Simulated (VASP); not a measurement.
Method: PBE GGA, VASP's PBE PAW potentials (set 64) (plane waves; VASP).

The input files of a VASP run:

### INCAR
```
ENCUT  =  400   # plane-wave cut-off (eV)
SIGMA  =  0.05   # width (eV)
ISMEAR  =  0   # Gaussian
NELECT  =  253.0
ISYM  =  0
NELM  =  100   # most electronic steps
SYSTEM  =  Ga32As31Si
LCHARG  =  .FALSE.
EDIFF  =  1E-6
GGA  =  PE
LORBIT  =  11   # lm-projected
ISPIN  =  2
LREAL  =  Auto
NELMIN  =  4
NUPDOWN  =  1
LWAVE  =  .TRUE.
MAGMOM  =  64*0.0156
ALGO  =  Fast
LHYPERFINE  =  .TRUE.
LMAXMIX  =  4
LASPH  =  .TRUE.
PREC  =  Normal
```

File KPOINTS:
```
Automatic mesh
0
Gamma
1 1 1
0 0 0
```

### POSCAR
```
Ga32As31Si
1
   11.5222104216     0.0000000000     0.0000000000
    0.0000000000    11.5222104216     0.0000000000
    0.0000000000     0.0000000000    11.5222104216
Ga As Si
32 31 1
Direct
  0.5000448940   0.0000616875   0.0007038073
  0.7497914895   0.2500471812   0.0013007878
  0.7499193576   0.0007179627   0.2501053829
  0.9999303598   0.9997078938   0.0002185185
  0.2504993624   0.2497379154   0.0007757850
  0.5001073036   0.4996048654   0.0012781172
  0.7498347088   0.7494085521   0.0006590908
  0.2499793590   0.9997277882   0.2500653301
  0.5035965544   0.2531367415   0.2549665711
  0.7461870178   0.4958500701   0.2542674033
  0.4999973250   0.0003299016   0.5002557109
  0.7470679777   0.2527811975   0.4976822055
  0.7501139266   0.9996750480   0.7502876880
  0.9996253089   0.4995003825   0.0006969267
  0.2499920663   0.7496379096   0.0002110688
  0.9990136077   0.2500771342   0.2501645100
  0.2510940423   0.4997535007   0.2501962680
  0.5001653369   0.7487745479   0.2503874862
  0.9997667806   0.9997969794   0.5002053124
  0.2504337072   0.2498835676   0.5001435918
  0.5029449605   0.4961247012   0.4978917099
  0.7498657492   0.7489190540   0.4998782921
  0.2500477943   0.9996766455   0.7502058753
  0.5000038381   0.2497785808   0.7496863241
  0.7499107256   0.4999669067   0.7495949885
  0.9997344600   0.7494409103   0.2502654325
  0.9992700714   0.4999761299   0.4998846857
  0.2503133884   0.7494488113   0.5000763394
  0.9999712530   0.2495285631   0.7504437457
  0.2498069663   0.4997631211   0.7504260192
  0.4999941278   0.7496430668   0.7503249610
  0.9999708165   0.7497073719   0.7501457252
  0.6243435977   0.1256813483   0.1255136313
  0.8745610427   0.3758625177   0.1253388762
  0.8747543107   0.1254724794   0.3754688430
  0.1249051665   0.1252418153   0.1250001791
  0.3756393125   0.3744270178   0.1256304586
  0.6256035604   0.6248097661   0.1252637812
  0.8749911150   0.8751593041   0.1249859472
  0.3749064141   0.1250515436   0.3746699283
  0.8747429487   0.6249399481   0.3742158881
  0.6255553664   0.1252229936   0.6249122570
  0.8750910472   0.3748615122   0.6249781517
  0.8748212937   0.1252368786   0.8751604206
  0.1250852772   0.6250680518   0.1249815508
  0.3751264866   0.8749460128   0.1250432692
  0.1250106986   0.3752597899   0.3747884082
  0.3754294527   0.6246959100   0.3756590775
  0.6250519207   0.8751508672   0.3748510681
  0.1249374833   0.1251116588   0.6249621672
  0.3747954700   0.3755678435   0.6252047396
  0.6244543609   0.6251151636   0.6248993218
  0.8749069167   0.8750422648   0.6248437633
  0.3750426498   0.1251183140   0.8750712527
  0.6250215087   0.3751946406   0.8750535331
  0.8750801771   0.6251943768   0.8750723837
  0.1249978835   0.8751226381   0.3748664525
  0.1250281933   0.6251723541   0.6248926036
  0.3750324149   0.8750270048   0.6249785661
  0.1250309873   0.3751965483   0.8752748625
  0.3751050635   0.6250092384   0.8751423265
  0.6250274644   0.8752474386   0.8751567098
  0.1250146926   0.8751425650   0.8749221429
  0.6251260856   0.3756145048   0.3760837776
```

POTCAR, in this order: Ga As Si (PBE.64 set). Program: vasp_gam. Read from the step before: WAVECAR.

Task: What will the output report for the number of irreducible k-points (NKPTS), largest plane-wave count, FFT grid (NGX, NGY, NGZ)?

Result: 
```yaml
number of irreducible k-points (NKPTS): 1
largest_plane_wave_count: 13913
FFT grid (NGX, NGY, NGZ): 56 × 56 × 56
```

The cell is a supercell with a defect, built from GaAs (zinc blende): Si_As, charge +2.
